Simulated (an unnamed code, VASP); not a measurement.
# ZnIn2Ga2O7 (glassy ZnIn2Ga2O7): VASP beside the unnamed code, part 2 of 2

One calculation is typed for both programs; each brings its own data sets. How far apart do they land? The cell is taken from a series of runs on this material, whose earlier steps may have relaxed, scaled, displaced or heated it; both programs get it as it stands.

VASP 6.6.1 and the unnamed code.

So far. Step 2 (VASP: single point, LDA, pair 1): The run ends at a pressure of -1.64 GPa, with forces up to 2.7 eV/Å.

**5. VASP: single point, LDA, pair 2**

Level of this step: LDA; plane waves and PAW (Ga_d, In_d, O, Zn) (VASP).

A single point takes one fixed geometry, so differences don't come from the geometry; what else differs is listed under the comparison.

INCAR

```
SYSTEM = ZnIn2Ga2O7
PREC = Accurate
ENCUT = 600
EDIFF = 1E-06
NELM = 120
ISMEAR = 0
SIGMA = 0.025
LREAL = Auto
ALGO = Normal
GGA = PW92
NBANDS = 560
LORBIT = 11
LWAVE = .FALSE.
LCHARG = .FALSE.
ISIF = 2
LASPH = .TRUE.
GGA_COMPAT = .FALSE.
EFERMI = MIDGAP
NCORE = 2
```

POSCAR

```
ZnIn2Ga2O7
1.0
   10.8828600000      0.0000000000      0.0000000000
    0.0000000000     10.8828600000      0.0000000000
    0.0000000000      0.0000000000     10.8828600000
Ga In O Zn
18 18 63 9
Direct
    0.1251300000      0.1068900000      0.8488700000
    0.0610300000      0.7722100000      0.4082800000
    0.0856900000      0.9649900000      0.5889000000
    0.4486200000      0.1593000000      0.3017300000
    0.4933600000      0.4625000000      0.5778800000
    0.2601500000      0.7529100000      0.5970100000
    0.1977500000      0.5041100000      0.4189200000
    0.3395800000      0.2685600000      0.5314700000
    0.4687100000      0.4432700000      0.2886400000
    0.7323200000      0.6159600000      0.7640400000
    0.3836000000      0.6847100000      0.3908300000
    0.5753700000      0.7100100000      0.5719700000
    0.9065600000      0.0797100000      0.4475700000
    0.9536300000      0.8417700000      0.8204100000
    0.4340000000      0.9685200000      0.5681300000
    0.6178900000      0.9645000000      0.3702100000
    0.6221900000      0.1631200000      0.5581900000
    0.7787200000      0.8557900000      0.5315900000
    0.4644300000      0.6560800000      0.8647200000
    0.7078600000      0.5872700000      0.3609400000
    0.0688200000      0.8908200000      0.0948400000
    0.4559000000      0.8954700000      0.1226400000
    0.6334400000      0.9383600000      0.7899800000
    0.1527300000      0.3900500000      0.1045900000
    0.7236900000      0.0110500000      0.0620400000
    0.2489900000      0.9677300000      0.3586000000
    0.9499600000      0.4007200000      0.8541100000
    0.8037600000      0.3802400000      0.5506300000
    0.9514500000      0.1795600000      0.1160800000
    0.8627400000      0.0949000000      0.7287700000
[... 72 atom lines left out ...]
    0.4429300000      0.2411700000      0.0466800000
    0.7402700000      0.2525500000      0.2827500000
    0.3196100000      0.8847000000      0.8549000000
    0.2440200000      0.1031300000      0.0811700000
    0.0076400000      0.5840600000      0.2308900000
    0.6775900000      0.6045900000      0.0831700000
```

KPOINTS

```
Automatic mesh
0
Gamma
1 1 1
0 0 0
```

Potentials, in the order of the species: Ga_d, In_d, O and Zn (LDA family, release 64).

Launch:

```sh
$ mpirun -np 8 vasp_gam
```

Numbers of over 12 decimals in the logs are rounded to 6 here.

The program printed:

```text
[banner, memory and clock lines left out]
running    8 mpi-ranks, on    1 nodes
[...]
[... a notice as in an earlier step ...]

 LDA part: xc-table for (Slater(with rela. corr.)+PW92), standard interpolation
 POSCAR, INCAR and KPOINTS ok, starting setup
[...]
entering main loop
       N       E                     dE             d eps       ncg     rms          rms(c)
DAV:   1     0.269155991114E+05    0.26916E+05   -0.40217E+05  1128   0.347E+03
DAV:   2     0.693835785442E+04   -0.19977E+05   -0.18858E+05  1120   0.107E+03
DAV:   3     0.560154084083E+03   -0.63782E+04   -0.60271E+04  1296   0.428E+02
DAV:   4    -0.640747376970E+03   -0.12009E+04   -0.11532E+04  1304   0.189E+02
[...]
DAV:  22    -0.670762662381E+03   -0.51365E-06   -0.18402E-05  1392   0.167E-02    0.149E-02
DAV:  23    -0.670762661334E+03    0.10469E-05   -0.40406E-06   928   0.253E-02    0.446E-03
DAV:  24    -0.670762661451E+03   -0.11700E-06   -0.34310E-06   880   0.720E-03
   1 F= -.67076266E+03 E0= -.67076266E+03  d E =-.332085-125
```

Parts of OUTCAR (step 5):

```text
  Total        8.2942412      0.7739476     -5.1985733      9.9285449      9.5502807      1.3436284
  in kB       10.3099870      0.9620397     -6.4619802     12.3414748     11.8712811      1.6701698
  external PRESSURE =       1.6033488 kB  Pullay stress =       0.0000000 kB

 POSITION                                       TOTAL-FORCE (eV/Angst)
 -----------------------------------------------------------------------------------
      1.36177      1.16327      9.23813        -0.006148      0.037547      0.005324
      0.66418      8.40385      4.44325         0.003604     -0.005464     -0.009324
      0.93255     10.50185      6.40892        -0.014670      0.014263      0.008952
      4.88227      1.73364      3.28369        -0.003103      0.003779      0.027830
      5.36917      5.03332      6.28899         0.022239      0.038266      0.015705
      2.83118      8.19381      6.49718         0.017677      0.019956     -0.008203
      2.15209      5.48616      4.55905         0.011227     -0.026225     -0.036318
      3.69560      2.92270      5.78391        -0.044340     -0.041547      0.018783
      5.10091      4.82405      3.14123         0.030439      0.032131     -0.003170
      7.96974      6.70341      8.31494        -0.006747      0.003503      0.004939
[...]
8.93864     10.29823      9.33684        -0.061028      0.035326      0.037128
      8.25389      2.06709      1.22650        -0.023618      0.018617     -0.037348
      3.05297      0.48015      9.84638         0.015625      0.038239      0.050739
[...]
-----------------------------------------------------------------------------------
    total drift:                                0.063836      0.008288      0.014546

  FREE ENERGIE OF THE ION-ELECTRON SYSTEM (eV)
  ---------------------------------------------------
  free  energy   TOTEN  =      -670.7626614509 eV

  energy  without entropy=     -670.7626614509  energy(sigma->0) =     -670.76266145

[... 2 parts as in an earlier step ...]

[... 1 further part left out ...]
[key lines of the parts left out:]
E-fermi :   4.5675
```

The run ends at a pressure of 0.16 GPa, with forces up to 0.12 eV/Å.

**6. The unnamed code: single point, LDA, pair 2**

The same cell, functional (in two slightly different forms), mesh and smearing now go to the unnamed code, which takes its cutoff from its data sets.

The cell is taken from a series of runs on this material, whose earlier steps may have relaxed, scaled, displaced or heated it; both programs get it as it stands.

input.yaml

```yaml
crystal:
  lattice:
    - [10.88286, 0.0, 0.0]
    - [0.0, 10.88286, 0.0]
    - [0.0, 0.0, 10.88286]
  atoms:
    - { symbol: Ga, position: [0.12513, 0.10689, 0.84887] }
    - { symbol: Ga, position: [0.06103, 0.77221, 0.40828] }
    - { symbol: Ga, position: [0.08569, 0.96499, 0.5889] }
    - { symbol: Ga, position: [0.44862, 0.1593, 0.30173] }
    - { symbol: Ga, position: [0.49336, 0.4625, 0.57788] }
    - { symbol: Ga, position: [0.26015, 0.75291, 0.59701] }
    - { symbol: Ga, position: [0.19775, 0.50411, 0.41892] }
    - { symbol: Ga, position: [0.33958, 0.26856, 0.53147] }
    - { symbol: Ga, position: [0.46871, 0.44327, 0.28864] }
    - { symbol: Ga, position: [0.73232, 0.61596, 0.76404] }
    - { symbol: Ga, position: [0.3836, 0.68471, 0.39083] }
    - { symbol: Ga, position: [0.57537, 0.71001, 0.57197] }
    - { symbol: Ga, position: [0.90656, 0.07971, 0.44757] }
    - { symbol: Ga, position: [0.95363, 0.84177, 0.82041] }
    - { symbol: Ga, position: [0.434, 0.96852, 0.56813] }
    - { symbol: Ga, position: [0.61789, 0.9645, 0.37021] }
    - { symbol: Ga, position: [0.62219, 0.16312, 0.55819] }
    - { symbol: Ga, position: [0.77872, 0.85579, 0.53159] }
    - { symbol: In, position: [0.46443, 0.65608, 0.86472] }
    - { symbol: In, position: [0.70786, 0.58727, 0.36094] }
    - { symbol: In, position: [0.06882, 0.89082, 0.09484] }
    - { symbol: In, position: [0.4559, 0.89547, 0.12264] }
    - { symbol: In, position: [0.63344, 0.93836, 0.78998] }
    - { symbol: In, position: [0.15273, 0.39005, 0.10459] }
    - { symbol: In, position: [0.72369, 0.01105, 0.06204] }
    - { symbol: In, position: [0.24899, 0.96773, 0.3586] }
    - { symbol: In, position: [0.94996, 0.40072, 0.85411] }
    - { symbol: In, position: [0.80376, 0.38024, 0.55063] }
    - { symbol: In, position: [0.95145, 0.17956, 0.11608] }
    - { symbol: In, position: [0.86274, 0.0949, 0.72877] }
[... 72 atom lines left out ...]
    - { symbol: Zn, position: [0.44293, 0.24117, 0.04668] }
    - { symbol: Zn, position: [0.74027, 0.25255, 0.28275] }
    - { symbol: Zn, position: [0.31961, 0.8847, 0.8549] }
    - { symbol: Zn, position: [0.24402, 0.10313, 0.08117] }
    - { symbol: Zn, position: [0.00764, 0.58406, 0.23089] }
    - { symbol: Zn, position: [0.67759, 0.60459, 0.08317] }
kpoints:
  mp_grid: { grid: [1, 1, 1] }
hamiltonian:
  xc: lda
scf:
  occupations: { method: gaussian, width: 0.025 }
output:
  forces: true
  stress: true
  populations: true
  dos:
    method: { smearing: { sigma: 0.08 } }
    de: 0.1
    projected: { site_lists: { Ga: [Ga], In: [In], O: [O], Zn: [Zn] } }
  eigenvalues: true
  write_density: true
  write_potential: true
  volumetric_format: npy
  elf: true
```

Launch:

```sh
$ dft run input.yaml --threads 4 --pin off --max-ram 8192MiB --backend cpu --events-out ev --progress --plain --runs-dir out
```

The program printed:

```text
[...]
Crystal: 108 atoms, lattice volume = 1288.929 Å³
Basis set: ecut = 420 eV, 25269 PW (Γ)
Bands: 585, of which v1, the nominal top of the filled ones, is band 477 counted from 1 (476 counted from 0)
Symmetry: 1 space group operations
[...]
k-points: 1
[...]
--- Löwdin populations: 108 sites ---
  site symbol       q [e]
     0     Ga     12.1431
     1     Ga     12.1134
     2     Ga     12.0658
     3     Ga     12.0826
     4     Ga     12.0323
     5     Ga     12.0490
     6     Ga     12.0595
     7     Ga     12.0668
[...]
104     Zn     10.5037
   105     Zn     10.4999
   106     Zn     10.5081
   107     Zn     10.5347
  spilling = 0.004202 (of n_electrons = 954.000000)
[key lines of the parts left out:]
SCF converged after 11 iterations
Free energy (F): -229162.822105 eV
P = ⅓ Tr σ = -0.5735 GPa (-5.735 kbar)
```

Run time: 37 s. Hardware: 4 threads of Arm Neoverse V2, shared host; peak memory 2.1 GiB.

**7. Differences**

Both answers:

```csv
quantity,unnamed code,VASP,difference
pressure (GPa),-0.57,0.16,-0.73
gap on the k mesh (eV),0.851,0.845,+0.007
```

Forces on 7 of the 108 atoms, those with the largest forces and the largest differences (eV/Å; atoms numbered as in POSCAR):

```csv
atom,"unnamed code x, y, z","VASP x, y, z"
O38,"0.002, 0.001, 0.004","-0.059, -0.015, 0.106"
O40,"-0.001, -0.001, -0.004","0.080, 0.072, -0.018"
O47,"-0.007, -0.004, 0.000","-0.083, -0.019, 0.042"
O50,"-0.001, 0.001, 0.004","-0.020, -0.021, -0.087"
O67,"-0.005, 0.005, 0.001","-0.032, 0.068, -0.057"
O74,"0.002, -0.002, 0.003","0.045, -0.072, 0.048"
O76,"0.002, 0.000, 0.001","0.046, -0.054, 0.066"
```

The forces differ by 29 meV/Å r.m.s., where the r.m.s. force is 0.003 eV/Å in the unnamed code and 0.029 eV/Å in VASP: the atoms lie near their places of rest in the unnamed code, so a percentage would say little (all taken over all components). A gap on the mesh is an upper bound, since the band edges may lie between its points.

**8. What came out**

```yaml
r_m_s_force_difference_single_point_lda_pair_1: 3.9 % of the r.m.s. force
difference_in_pressure_single_point_lda_pair_1: -0.65 GPa
r_m_s_force_difference_single_point_lda_pair_2: 29 meV/Å
difference_in_pressure_single_point_lda_pair_2: -0.73 GPa
```

**Reading.** The r.m.s. force difference is 29 meV/Å (single point, LDA, pair 2), beyond the 12 meV/Å picked in this series as the mark of a large difference. What causes the difference of the single point, LDA, pair 1 pair stays open here. What causes the difference of the single point, LDA, pair 2 pair stays open here. How closely two codes agree says nothing of how well the functional describes the real material.

[Lines on the potential files, build, host, timing and source positions are cut from VASP's logs without a mark.]

[Logs are printed without paths, hosts, clocks, repeated set-up lines and the standing remarks that a program may print on its own settings, such as how far it seeks lower states.]

[Hosts, paths, dates, database ids (printed as entryN), source tags and the programs' standing remarks are cut or masked in the printed files.]

[VASP runs that did not converge can be left out without a line of their own.]
